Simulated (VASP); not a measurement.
# A VASP 6.6.1 single-point calculation on LaP

INCAR

```
LCHARG = .FALSE.
ENCUT = 520
LWAVE = .FALSE.
IMIX = 1
NSW = 0
ISIF = 2
BMIX = 0.0001
LREAL = .FALSE.
AMIX = 2
LASPH = .TRUE.
ISMEAR = -1
NELM = 77
SIGMA = 0.02
EDIFF = 1E-7
GGA = PE
PREC = Accurate
IBRION = -1
NBANDS = 15
```

KPOINTS

```
KPOINTS created by Atomic Simulation Environment
0
Gamma
8 8 8
0 0 0
```

POSCAR

```
La P
 1.0000000000000000
    -0.0688927131000000    3.0247441246000002    3.0247441246000002
     3.0247441246000002   -0.0688927131000000    3.0247441246000002
     3.0247441246000002    3.0247441246000002   -0.0688927131000000
 La  P
   1   1
Cartesian
  0.0000000000000000  0.0000000000000000  0.0000000000000000
  2.9902977680500005  2.9902977680500005  2.9902977680499996
```

The recommended PBE PAW datasets give the neutral cell 16 valence electrons.

Command

```
mpirun -np 1 vasp_std
```

OSZICAR

```
N       E                     dE             d eps       ncg     rms          rms(c)
DAV:   1     0.128057935060E+03    0.12806E+03   -0.56837E+03  1966   0.134E+03
DAV:   2     0.446379596706E+00   -0.12761E+03   -0.11661E+03  2457   0.198E+02
DAV:   3    -0.130948641851E+02   -0.13541E+02   -0.12900E+02  2805   0.985E+01
DAV:   4    -0.137421714205E+02   -0.64731E+00   -0.64367E+00  3483   0.171E+01
DAV:   5    -0.137659954012E+02   -0.23824E-01   -0.23816E-01  2641   0.294E+00    0.405E+00
DAV:   6    -0.228622936815E+02   -0.90963E+01   -0.76907E+01  3047   0.357E+01    0.232E+01
DAV:   7    -0.522450184565E+03   -0.49959E+03   -0.43799E+03  2973   0.122E+03    0.739E+01
DAV:   8    -0.447076795730E+04   -0.39483E+04   -0.38202E+04  3161   0.156E+03    0.262E+02
DAV:   9    -0.154305326635E+05   -0.10960E+05   -0.10330E+05  2996   0.131E+03    0.506E+02
DAV:  10    -0.286211373667E+05   -0.13191E+05   -0.13323E+05  3436   0.987E+02    0.770E+02
DAV:  11    -0.506852132545E+05   -0.22064E+05   -0.20300E+05  3180   0.187E+03    0.105E+03
DAV:  12    -0.742438329516E+05   -0.23559E+05   -0.23528E+05  3644   0.154E+03    0.134E+03
```

Standard output (part)

```
POSCAR found type information on POSCAR LaP
 POSCAR found :  2 types and       2 ions
 LDA part: xc-table for (Slater+PW92), standard interpolation
 POSCAR, INCAR and KPOINTS ok, starting setup
 WAVECAR not read
 entering main loop
|     EEEEEEE  RRRRRR   RRRRRR   OOOOOOO  RRRRRR      ###     ###     ###     |
|     E        R     R  R     R  O     O  R     R     ###     ###     ###     |
|     E        R     R  R     R  O     O  R     R     ###     ###     ###     |
|     EEEEE    RRRRRR   RRRRRR   O     O  RRRRRR       #       #       #      |
|     E        R    R   R    R   O     O  R    R      ###     ###     ###     |
|     EEEEEEE  R     R  R     R  OOOOOOO  R     R     ###     ###     ###     |
|     ERROR FEXCP: supplied Exchange-correletion table                        |
|      is too small, maximal index : 4675                                     |
|       ---->  I REFUSE TO CONTINUE WITH THIS SICK JOB ... BYE!!! <----       |
```

VASP stopped with an error.

The fault: mixing far too strong.

The run took about 42 s on one core of a shared host (Intel Xeon Platinum 8488C) and held 0.2 GiB at most.
